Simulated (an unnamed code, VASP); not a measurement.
# Os2Pt (Os-Pt-Os stack, (100) layers): VASP beside the unnamed code, part 2 of 2

One calculation is typed for both programs; each brings its own data sets. How far apart do they land? The cell is taken from a series of runs on this material, whose earlier steps may have relaxed, scaled, displaced or heated it; both programs get it as it stands.

VASP 6.6.1 and the unnamed code.

So far: Set-up; VASP: zone-centre phonons, PBE.

## Step 3: unnamed code: zone-centre phonons, PBE

Level of this step: the unnamed code beside VASP: Kohn-Sham DFT, plane waves, PBE (unnamed code).

The unnamed code runs on its PAW soft_1 files.

The same cell, functional, mesh and smearing now go to the unnamed code, which takes its cutoff from its data sets.

Input file input.yaml:

```yaml
crystal:
  lattice:
    - [2.6021033554, 0.0, 0.0]
    - [0.0, 2.6021033554, 0.0]
    - [0.0, 0.0, 31.6399998672]
  atoms:
    - { symbol: Os, position: [0.0, 0.0, 0.1696164383] }
    - { symbol: Pt, position: [0.5, 0.5, 0.2357774978] }
    - { symbol: Os, position: [0.0, 0.0, 0.3019385574] }
  periodic: [true, true, false]
kpoints:
  mp_grid: { grid: [6, 6, 1] }
hamiltonian:
  xc: pbe
  pseudopotentials: { kind: paw, paw: { folder: soft_1 } }
scf:
  occupations: { method: methfessel_paxton, width: 0.2 }
output:
  eigenvalues: true
phonons:
  method: dfpt
  qmesh: [2, 2, 1]
  temperatures: { t_max: 1000, t_step: 50 }
  qpath:
    path: [[0.0, 0.0, 0.0], [0.0, 0.5, 0.0], [0.5, 0.5, 0.0], [0.0, 0.0, 0.0]]
    npoints: 10
```

Run with:

```
> dft run input.yaml --threads 4 --pin off --max-ram 20480MiB --backend cpu --events-out ev --progress --plain --runs-dir out
```

Numbers of over 12 decimals in the logs are rounded to 6 here.

Output:

```text
Warning: crystal.symmetry: narrowed to the stabiliser of the run's FFT grids — unitary ops 16 → 8. A phonons.method: dfpt run fills in the rows of the dynamical matrix that it does not solve by its symmetry operations, which is exact only for operations that map its FFT grids onto themselves: filled in by any other, the frequencies could depend on the order in which like atoms are typed, or, by more than the grids' own error, on where the crystal sits among the grids' points. Excluded: 8 operations. The run can therefore solve more perturbations, solve them on more k-points, or both, and cost more. [rest of the remark cut]
Engine: dft, aarch64-unknown-linux-gnu
Pseudopotentials: kind: paw
Pseudopotential: Os, paw, valence charge 16, recommended cutoff 420 eV (normal), soft_1/Os.paw
Pseudopotential: Pt, paw, valence charge 18, recommended cutoff 420 eV (normal), soft_1/Pt.paw
Functional definition: PBE
  parameter kappa = 0.804
  parameter beta = 0.066725
  exchange = pbe_x(kappa = kappa, mu = beta*pi^2/3)
  correlation = pbe_c(beta = beta)
Crystal: 3 atoms, lattice volume = 214.233 Å³
Basis set: ecut = 420 eV, 4221 PW (Γ), exchange–correlation on 36×36×432 points (8 copies of the dense FFT grid, shifted against one another)
Bands: 30, of which v1, the nominal top of the filled ones, is band 25 counted from 1 (24 counted from 0)
Symmetry: 16 space group operations
k-points: 10 of 36 (irreducible under 8 space group operations)
Non-local potential: Os, projectors of the file, l = 0: 3, l = 1: 2, l = 2: 2, l = 3: 1
Non-local potential: Pt, projectors of the file, l = 0: 3, l = 1: 2, l = 2: 2, l = 3: 1
PAW form: soft (Blöchl's): semilocal exchange-correlation on the pseudo side does not see the compensation charge
PAW one-centre angular grid: Os, 590 points (default); XC on 64 Gauss nodes
PAW one-centre angular grid: Pt, 590 points (default); XC on 64 Gauss nodes
Initial density: superposition of atomic densities (neutral atoms: chi_scale 0, normalization atom)
Initial wavefunctions: pseudopotential atomic-orbital guess
Functional: x = pbe(κ = 0.804, μ = 0.219515), c = pbe(β = 0.066725)
SCF iter   1: F=—  HF=-35294.144027 eV  |F-HF|=—  |Δ(HF+E_count)|=         —  Δρ=6.89e-2  dr2=2.78e1  ethr=3.10e-3  ⟨swp⟩=13.1  Hψ=2288  notcnv=0
preconditioner: auto → LDOS  [metal: Δε(μ)=0.042 eV  Ē_g=5.393 eV  σ=0.200 eV  W_gap=0.18  n_scr=20 (ndim 8)  ℏωp=12.9 eV  f_vac=0.731  D(μ)=6.09/eV (n_scr^D=22)  β→1.0]
SCF iter   2: F=—  HF=-35292.911892 eV  |F-HF|=—  |Δ(HF+E_count)|=    1.23e0  S|Δr|=    0.00e0  Δρ=3.67e-2  dr2=3.43e0  ethr=3.10e-3  ⟨swp⟩=3.7  Hψ=926  notcnv=0  defer=1
SCF iter   3: F=—  HF=-35292.170657 eV  |F-HF|=—  |Δ(HF+E_count)|=   7.41e-1  S|Δr|=    0.00e0  Δρ=9.48e-3  dr2=3.20e-1  ethr=3.10e-3  ⟨swp⟩=3.2  Hψ=824  notcnv=0  defer=1
SCF iter   4: F=—  HF=-35292.127641 eV  |F-HF|=—  |Δ(HF+E_count)|=   4.30e-2  S|Δr|=    0.00e0  Δρ=2.57e-3  dr2=1.56e-2  ethr=6.40e-4  ⟨swp⟩=3.0  Hψ=697  notcnv=0  defer=1
SCF iter   5: F=—  HF=-35292.126957 eV  |F-HF|=—  |Δ(HF+E_count)|=   6.84e-4  S|Δr|=    0.00e0  Δρ=8.23e-4  dr2=1.63e-3  ethr=3.12e-5  ⟨swp⟩=3.9  Hψ=641  notcnv=0  defer=1
SCF iter   6: F=—  HF=-35292.127406 eV  |F-HF|=—  |Δ(HF+E_count)|=   4.49e-4  S|Δr|=    0.00e0  Δρ=1.66e-4  dr2=6.06e-5  ethr=3.25e-6  ⟨swp⟩=3.5  Hψ=694  notcnv=0  defer=1
SCF iter   7: F=—  HF=-35292.127406 eV  |F-HF|=—  |Δ(HF+E_count)|=   4.27e-8  S|Δr|=    0.00e0  Δρ=6.42e-5  dr2=2.03e-5  ethr=1.21e-7  ⟨swp⟩=4.2  Hψ=802  notcnv=0  defer=1
SCF iter   8: F=—  HF=-35292.127413 eV  |F-HF|=—  |Δ(HF+E_count)|=   6.33e-6  S|Δr|=    0.00e0  Δρ=3.24e-5  dr2=3.83e-6  ethr=4.07e-8  ⟨swp⟩=3.0  Hψ=551  notcnv=0  defer=1
SCF iter   9: F=—  HF=-35292.127627 eV  |F-HF|=—  |Δ(HF+E_count)|=   2.14e-4  S|Δr|=    0.00e0  Δρ=8.58e-6  dr2=7.93e-8  ethr=7.65e-9  ⟨swp⟩=3.0  Hψ=520  notcnv=0  defer=1
SCF iter  10: F=—  HF=-35292.127627 eV  |F-HF|=—  |Δ(HF+E_count)|=   6.68e-8  S|Δr|=    0.00e0  Δρ=1.43e-6  dr2=7.31e-9  ethr=1.59e-10  ⟨swp⟩=3.9  Hψ=784  notcnv=0  defer=1
SCF iter  11: F=—  HF=-35292.127627 eV  |F-HF|=—  |Δ(HF+E_count)|=   6.40e-9  S|Δr|=    0.00e0  Δρ=4.27e-7  dr2=5.13e-10  ethr=1.46e-11  ⟨swp⟩=4.3  Hψ=735  notcnv=0  defer=1
SCF iter  12: F=—  HF=-35292.127627 eV  |F-HF|=—  |Δ(HF+E_count)|=   3.65e-9  S|Δr|=    0.00e0  Δρ=1.18e-7  dr2=4.44e-11  ethr=1.03e-12  ⟨swp⟩=4.5  Hψ=760  notcnv=0  defer=1
SCF iter  13: F=-35292.127627 eV  HF=-35292.127627 eV  |F-HF|=3.06e-10  |Δ(HF+E_count)|=   1.09e-9  S|Δr|=    0.00e0  Δρ=4.69e-8  dr2=8.33e-12  ethr=1.00e-12  ⟨swp⟩=17.4  Hψ=2565  notcnv=0
SCF 1 converged in 13 iterations: F = -35292.127627 eV  dr2 = 8.33e-12
  greatest PAW one-centre occupation: 1.000 electrons in one spin orbital (limit 2), on the Pt atom at site 1 (counted from 0), in its partial waves of l = 0
phonons: the bands overlap, so this run is a metal and interpolates without the dipole-dipole term. If the crystal is really an insulator or semiconductor, its LO-TO splitting is missing
NSCF: frozen V_eff on 10 k-points
WARN: eigensolver did not converge (k=9): 1 band(s) unlocked after 2 eigensolves, warm-restarted (20 sweeps on the last) at ethr=2.23e-12 eV (storage-precision floor; scheduled 1.00e-12 eV) (lowest unlocked band 29, counted from 0; max residual 5.27e-5 eV among the unlocked bands, 5.27e-5 eV over every band; other slots of this pass that fall short are told together in one closing line; warning suppressed until the next SCF loop or pass starts)
NSCF: frozen V_eff on 16 k-points
DFPT response loops at q = (0, 0, 0) (fractional): preconditioner auto → none (partly filled bands, converged f_vac=0.735); β = 0.50; Broyden in place of MSR1
NSCF: frozen V_eff on 32 k-points
DFPT response loops at q = (0, -0.5, 0) (fractional): mixed as the last ones told, above
NSCF: frozen V_eff on 32 k-points
DFPT response loops at q = (-0.5, -0.5, 0) (fractional): mixed as the last ones told, above
SCF converged after 13 iterations
Stability not checked: this state was not tested for a lower state beside it, because cold or Methfessel-Paxton smearing, or corrected tetrahedra, fill the levels in a way that the test cannot read (fill_not_monotonic; see scf.lower_state_search)
Free energy (F): -35292.127627 eV
Harris-Foulkes:  -35292.127627 eV  (|F-HF|=3.06e-10)
Internal energy: -35292.122911 eV  (E = F + TS)
E sigma→0 (E₀):  -35292.126448 eV
Entropy (-TS):   -0.004716 eV (-1.572 meV/atom)
Fermi energy:    -5.712019 eV
--- Per-component energies (eV) ---
  E_band       = -1788.779685
  E_kinetic    = 1577.552392
  E_local      = -201181.696017  (includes V_loc(G=0)·N_el)
  E_nonlocal   = 600.301616
  E_hartree    = 99396.115585
  E_xc         = -696.004828
  E_vxc        = -758.333902  (∫ρ·V_xc dr)
  E_paw        = -27579.366971  (= ΣΔE_a)
  E_vpaw       = -818.836625  (= ΣTr[D̂ρ^β])
  E_aug_tail   = 0.002067  (compensation charges beyond the density's cutoff)
  E_ewald      = 92590.973246
  E_smearing   = -0.004716  (= −TS)
  E_closure    = -0.000000  (closes the sum)
  Σ components = -35292.127627   (vs F -35292.127627, Δ=0.00e0)
--- Band table (eV; the first three rows and the last of 10) ---
  k-point 0: bands = [... 21 lower, -8.3228, -6.5582, -6.4311, -5.3092, -5.3092, -4.9978, -4.2778, -4.2778, ... 1 higher]
  k-point 1: bands = [... 21 lower, -7.6680, -7.2559, -7.1431, -6.6503, -4.9752, -4.6512, -4.4132, -4.3809, ... 1 higher]
  k-point 2: bands = [... 21 lower, -7.8843, -7.3561, -5.9519, -5.8728, -5.7853, -5.4856, -4.4809, -4.4580, ... 1 higher]
  k-point 9: bands = [... 21 lower, -6.3958, -5.9244, -4.7124, -4.6176, -1.4165, -1.4156, -1.1008, -1.1008, ... 1 higher]
--- Phonons (Γ-DFPT): 6 representative perturbations + reference (Σ response iterations 32) ---
  ASR residual: 1.818e-4 → 0.000e0 eV/Å²; symmetrization residual: 7.819e-5 eV/Å²
  The last average, over the group as it would stand without the narrowing to the FFT grids, took up to 7.161e-6 eV/Å² of the zone centre's force constants
  ASR residual per site (eV/Å²): 1.67e-4 1.29e-4 1.82e-4
  Γ frequencies (cm⁻¹): 0.00 0.00 0.00 54.30 54.30 110.12 112.76 112.76 122.28
--- Phonons (arbitrary-q DFPT): 3 irreducible q on the 2×2×1 mesh ---
  q = [0.0000, 0.0000, 0.0000] (star 1, of the zone-centre solve; hermiticity 2.21e-5, symmetrization 8.34e-12, taken by the last average 1.01e-6): -0.00 -0.00 -0.00 54.30 54.30 110.12 112.76 112.76 122.28
  q = [0.0000, -0.5000, 0.0000] (star 2, 9 solved perturbations on 16 of 36 k-point pairs; hermiticity 3.10e-6, symmetrization 7.41e-10, taken by the last average 6.85e-7): -122.93 -119.23 -93.68 -62.60 -27.05 -12.00 71.41 133.04 229.67
  q = [-0.5000, -0.5000, 0.0000] (star 1, 6 solved perturbations in 78 linear systems a pass and spin channel, the states on 16 of 36 k-point pairs; hermiticity 7.59e-7, symmetrization 7.14e-10, taken by the last average 1.99e-7): -127.83 -96.97 -96.97 -60.63 -60.63 40.26 113.51 223.73 223.73
  sum rule: each row above includes the acoustic sum rule's correction from the zone centre's row sums; it moved no ω² by more than (0.51 cm⁻¹)²
  mesh force constants: q→R imaginary residual 6.44e-18; ASR residual 1.818e-4 → 0.000e0 eV/Å²; symmetrization residual 7.105e-15 eV/Å²
  interpolated dispersion: 31 rows × 9 modes
  density of states and harmonic sums: on the 24×24×1 q-mesh, interpolated from the force constants of a 2×2×1 supercell (no non-analytic term)
  largest difference from the sums on the solved wave vectors: F 8.61e-2 eV, S 1.01e-4 and C_V 1.64e-5 eV/K
  zero-point energy: 0.030932 eV/cell   skipped modes (ω ≤ 0): 433, of them read as no rigid motion or as one in doubt: 430 (4.821e0 modes/cell left out, lowest -127.83 cm⁻¹)   left out of the sums: 5.36e-1 of the cell's modes: C_V's classical limit lies that fraction below 3 k_B per atom; for a crystal, a wire or a layer, F and S can be off by more, and a phonons.interpolated_qmesh denser along its periods is the remedy for the sampling
```

The job ended after 91 s (4 threads of Arm Neoverse V1, shared host; peak memory 0.84 GiB).

In the SCF lines HF is the Harris–Foulkes energy and dr2 the Hartree energy of the density residual, in eV; the loop may stop once dr2 is under the threshold and the program's other checks hold. Hψ counts applications of the Hamiltonian.

## Step 4: Differences

Known differences besides the potentials themselves: the unnamed code cuts the interaction across the vacuum, VASP repeats the sheet without a dipole correction; VASP's run holds the zone centre alone; the data sets hold 50 valence electrons in the unnamed code (on its PAW soft_1 files) and 26 in VASP; the cutoff is 420 eV in the unnamed code and 600 eV in VASP. Total energies have different zeros and are not compared.

Both answers:

```
                  quantity  unnamed  VASP  difference
optical mode 1 to 2 (cm⁻¹)    54.3   54.1     +0.38 %
     optical mode 3 (cm⁻¹)   110.1  110.3     -0.20 %
optical mode 4 to 5 (cm⁻¹)   112.8  114.8     -1.81 %
     optical mode 6 (cm⁻¹)   122.3  122.8     -0.46 %
```

Modes are paired by rising frequency, not by their patterns, so a pair may set unlike modes beside each other; they are those without the splitting of longitudinal modes. Where the cell holds vacuum, a pressure given here is an average over it and none of the material.

## Step 5: Outcome

```yaml
r_m_s_difference_of_the_optical_zone_centre_modes_each_program_s_sorted_by_frequency_zone_centre_phonons_pbe: 1.2 cm⁻¹
difference_in_optical_mode_4_to_5_zone_centre_phonons_pbe: -1.8 %
```

The r.m.s. difference of the optical zone-centre modes, each program's sorted by frequency is 1.2 cm⁻¹ (zone-centre phonons, PBE). The data sets hold unlike numbers of valence electrons (50 in the unnamed code and 26 in VASP), so part of the differences may come from the potentials. Among the rows given in per cent, the largest difference of the zone-centre phonons, PBE pair is in optical mode 4 to 5, -1.8 %. How closely two codes agree says nothing of how well the functional describes the real material.

[Lines on the potential files, build, host, timing and source positions are cut from VASP's logs without a mark.]

[Logs are printed without paths, hosts, clocks, repeated set-up lines and the standing remarks that a program may print on its own settings, such as how far it seeks lower states.]

[Hosts, paths, dates, database ids (printed as entryN), source tags and the programs' standing remarks are cut or masked in the printed files.]

[VASP runs that did not converge can be left out without a line of their own.]
